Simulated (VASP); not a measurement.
Data:

```yaml
crystal:
  lattice:
    - [1.86652, -3.23290, 0.00000]
    - [1.86652, 3.23290, 0.00000]
    - [0.00000, 0.00000, 5.55364]
  atoms:
    - { symbol: Mn, position: [0.00000, 0.00000, 0.50000], spin: 3.2 }
    - { symbol: Mn, position: [0.00000, 0.00000, 0.00000], spin: 3.2 }
    - { symbol: As, position: [0.33333, 0.66667, 0.25000], spin: -0.1 }
    - { symbol: As, position: [0.66667, 0.33333, 0.75000], spin: -0.1 }
```

All values below come from revPBE GGA, VASP's PBE PAW potentials (set 64) (plane waves; VASP 6.6.1). Settings: 520 eV cut-off, Gaussian smearing of 0.050 eV, potentials Mn_pv As.

Task: Give the spin-up energies of bands 11 to 24 at the high-symmetry points, in eV from the Fermi level.

Result: 
```json
[
 {"band": "11", "Γ": "-4.33", "M": "-4.22", "K": "-5.02", "A": "-3.65", "L": "-3.65", "H": "-4.79"},
 {"band": "12", "Γ": "-3.53", "M": "-3.87", "K": "-3.83", "A": "-3.65", "L": "-3.65", "H": "-4.79"},
 {"band": "13", "Γ": "-3.06", "M": "-3.62", "K": "-3.83", "A": "-3.65", "L": "-3.48", "H": "-3.60"},
 {"band": "14", "Γ": "-3.06", "M": "-3.38", "K": "-2.71", "A": "-3.65", "L": "-3.48", "H": "-3.60"},
 {"band": "15", "Γ": "-2.77", "M": "-2.48", "K": "-2.67", "A": "-2.62", "L": "-2.51", "H": "-2.60"},
 {"band": "16", "Γ": "-2.77", "M": "-2.27", "K": "-2.34", "A": "-2.62", "L": "-2.51", "H": "-2.60"},
 {"band": "17", "Γ": "-1.82", "M": "-2.27", "K": "-2.34", "A": "-2.62", "L": "-2.36", "H": "-2.20"},
 {"band": "18", "Γ": "-1.82", "M": "-2.22", "K": "-2.01", "A": "-2.62", "L": "-2.36", "H": "-2.20"},
 {"band": "19", "Γ": "-0.31", "M": "-2.10", "K": "-2.01", "A": "-0.95", "L": "-2.00", "H": "-1.57"},
 {"band": "20", "Γ": "0.45", "M": "-1.86", "K": "-1.67", "A": "-0.95", "L": "-2.00", "H": "-1.57"},
 {"band": "21", "Γ": "0.45", "M": "-1.65", "K": "-0.51", "A": "2.00", "L": "0.42", "H": "-1.55"},
 {"band": "22", "Γ": "1.73", "M": "-0.58", "K": "-0.51", "A": "2.00", "L": "0.42", "H": "-1.55"},
 {"band": "23", "Γ": "2.79", "M": "1.16", "K": "0.28", "A": "2.00", "L": "1.35", "H": "2.87"},
 {"band": "24", "Γ": "2.79", "M": "3.21", "K": "0.28", "A": "2.00", "L": "1.35", "H": "2.87"}
]
```

Task: Give the spin-down energies of bands 11 to 24 at the high-symmetry points, in eV from the Fermi level.

Result: 
| band | Γ | M | K | A | L | H |
|---|---|---|---|---|---|---|
| 11 | -3.00 | -3.31 | -4.29 | -2.12 | -2.51 | -4.46 |
| 12 | -1.24 | -3.11 | -2.99 | -2.12 | -2.51 | -4.46 |
| 13 | -0.17 | -2.78 | -2.99 | -2.12 | -2.27 | -2.13 |
| 14 | -0.17 | -2.23 | -2.61 | -2.12 | -2.27 | -2.13 |
| 15 | 0.03 | -1.40 | -0.18 | 0.43 | -0.01 | 0.50 |
| 16 | 0.03 | 0.70 | 0.67 | 0.43 | -0.01 | 0.50 |
| 17 | 0.40 | 0.70 | 0.67 | 0.43 | 0.95 | 0.55 |
| 18 | 0.40 | 0.82 | 1.02 | 0.43 | 0.95 | 0.55 |
| 19 | 1.41 | 0.89 | 1.16 | 0.72 | 1.05 | 1.18 |
| 20 | 1.41 | 1.43 | 1.16 | 0.72 | 1.05 | 1.18 |
| 21 | 1.55 | 1.50 | 1.77 | 3.17 | 2.12 | 1.52 |
| 22 | 2.65 | 1.97 | 1.77 | 3.17 | 2.12 | 1.52 |
| 23 | 3.72 | 3.36 | 2.42 | 3.17 | 3.03 | 4.11 |
| 24 | 4.30 | 4.48 | 2.42 | 3.17 | 3.03 | 4.11 |

It has no gap at this level: it comes out as a metal or semimetal.

The compound is MnAs in the NiAs type structure. It was relaxed first.
